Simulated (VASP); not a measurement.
These are PBE GGA, VASP's PBE PAW potentials (set 64) (plane waves; VASP) values and carry that method's errors.

VASP ran on this input.

### POSCAR
```
Mg
1.0
  1.6052003593  -2.7802890326   0.0000000000
  1.6052003593   2.7802890326   0.0000000000
  0.0000000000   0.0000000000   5.1135469848
Mg
2
Cartesian
  1.6052003593   0.9267648644   1.2783867462
  1.6052003593  -0.9267648644   3.8351602386
```

**INCAR**
```
ISIF  =  2   ! forces and stress, cell fixed
LCHARG  =  .FALSE.
SYSTEM  =  Mg
LREAL  =  .FALSE.   ! projection in real space or not
EDIFF  =  1E-8   ! SCF stop (eV)
IBRION  =  1   ! quasi-Newton
NELM  =  100   ! most electronic steps
ALGO  =  Normal
ISMEAR  =  1   ! Methfessel-Paxton
SIGMA  =  0.1   ! width (eV)
PREC  =  Accurate
ENCUT  =  400   ! plane-wave cut-off (eV)
LWAVE  =  .FALSE.
NSW  =  30
GGA  =  PE
LASPH  =  .TRUE.
EDIFFG  =  -0.001
```

### KPOINTS
```
Automatic mesh
0
Gamma
12 12 7
0 0 0
```

POTCAR, in this order: Mg (PBE.64 set). Program: vasp_std.

What VASP printed:

OUTCAR:
```
 ion  position               nearest neighbor table
   1  0.333  0.667  0.250-   2 3.16   2 3.16   2 3.16   2 3.16   2 3.16   2 3.16
   2  0.667  0.333  0.750-   1 3.16   1 3.16   1 3.16   1 3.16   1 3.16   1 3.16
  LATTYP: Found a hexagonal cell.
 ALAT       =     3.2104011117
 C/A-ratio  =     1.5928062590
 Subroutine PRICEL returns:
 Original cell was already a primitive cell.
 Subroutine GETGRP returns: Found 24 space group operations
The static configuration has the point symmetry D_3d.
 The point group associated with its full space group is D_6h.
The dynamic configuration has the point symmetry D_3d.
 Subroutine INISYM returns: Found 24 space group operations
 Subroutine IBZKPT returns following result:
 Found     76 irreducible k-points:

 Following reciprocal coordinates:
            Coordinates               Weight
  0.000000  0.000000  0.000000      1.000000
  0.083333 -0.000000  0.000000      6.000000
  0.166667  0.000000  0.000000      6.000000
  0.250000 -0.000000  0.000000      6.000000
  0.333333  0.000000  0.000000      6.000000
  0.416667 -0.000000  0.000000      6.000000
  0.500000 -0.000000  0.000000      3.000000
  0.083333  0.083333  0.000000      6.000000
  0.166667  0.083333  0.000000     12.000000
  0.250000  0.083333  0.000000     12.000000
  0.333333  0.083333  0.000000     12.000000
  0.416667  0.083333  0.000000     12.000000
  0.166667  0.166667  0.000000      6.000000
  0.250000  0.166667  0.000000     12.000000
  0.333333  0.166667  0.000000     12.000000
  0.416667  0.166667  0.000000      6.000000
  0.250000  0.250000  0.000000      6.000000
  0.333333  0.250000  0.000000     12.000000
  0.333333  0.333333  0.000000      2.000000
  0.000000  0.000000  0.142857      2.000000
  0.083333 -0.000000  0.142857     12.000000
  0.166667  0.000000  0.142857     12.000000
...
```

**OSZICAR**
```
       N       E                     dE             d eps       ncg     rms          rms(c)
DAV:   1    -0.444627787835E+00   -0.44463E+00   -0.11108E+03   912   0.382E+02
DAV:   2    -0.300746014690E+01   -0.25628E+01   -0.24497E+01  1206   0.256E+01
DAV:   3    -0.302779125062E+01   -0.20331E-01   -0.20050E-01  1308   0.302E+00
DAV:   4    -0.302783633137E+01   -0.45081E-04   -0.45080E-04  1254   0.127E-01
DAV:   5    -0.302783660543E+01   -0.27406E-06   -0.27416E-06  1302   0.818E-03    0.965E-01
DAV:   6    -0.302183110902E+01    0.60055E-02   -0.56846E-04  1098   0.268E-01    0.618E-01
DAV:   7    -0.301437270806E+01    0.74584E-02   -0.22387E-03  1026   0.465E-01    0.341E-02
DAV:   8    -0.301438550189E+01   -0.12794E-04   -0.12789E-05  1470   0.302E-02    0.768E-03
DAV:   9    -0.301438414180E+01    0.13601E-05   -0.12895E-06  1116   0.789E-03    0.634E-04
DAV:  10    -0.301438391913E+01    0.22266E-06   -0.48432E-09  1368   0.632E-04    0.124E-04
DAV:  11    -0.301438390153E+01    0.17605E-07   -0.34412E-10   744   0.173E-04    0.151E-05
DAV:  12    -0.301438390038E+01    0.11463E-08   -0.88308E-12   684   0.234E-05
   1 F= -.30143839E+01 E0= -.30145871E+01  d E =-.301438E+01
```

File OUTCAR:
```
------------------------ aborting loop because EDIFF is reached ----------------------------------------
  FORCE on cell =-STRESS in cart. coord.  units (eV):
  Direction    XX          YY          ZZ          XY          YZ          ZX
  --------------------------------------------------------------------------------------
  Total        0.0115013      0.0115013      0.0178482      0.0000000      0.0000000      0.0000000
  in kB        0.4037250      0.4037251      0.6265184      0.0000000      0.0000000      0.0000000
  external PRESSURE =       0.4779895 kB  Pullay stress =       0.0000000 kB
  volume of cell :       45.64
      direct lattice vectors                 reciprocal lattice vectors
     1.605200359 -2.780289033  0.000000000     0.311487595 -0.179837418  0.000000000
     1.605200359  2.780289033  0.000000000     0.311487595  0.179837418  0.000000000
     0.000000000  0.000000000  5.113546985     0.000000000  0.000000000  0.195558974
 POSITION                                       TOTAL-FORCE (eV/Angst)
 -----------------------------------------------------------------------------------
      1.60520      0.92676      1.27839        -0.000000      0.000000      0.000000
      1.60520     -0.92676      3.83516         0.000000     -0.000000      0.000000
 -----------------------------------------------------------------------------------
    total drift:                                0.000001     -0.000006      0.000001
  FREE ENERGIE OF THE ION-ELECTRON SYSTEM (eV)
  ---------------------------------------------------
  free  energy   TOTEN  =        -3.0143839004 eV

  energy  without entropy=       -3.0149935207  energy(sigma->0) =       -3.01458711

 reached required accuracy - stopping structural energy minimisation
```
(Selected blocks of OUTCAR.)

The compound is Mg in the hcp structure. It was relaxed first. The start is the result of an earlier pass. Its c/a ratio of 1.593 is too low for hcp Mg, in PBE as in experiment. The likely cause is the 12 12 7 k-mesh, which is coarse for a smearing of 0.1 eV, so the small stress here doesn't show that this is PBE's converged cell.
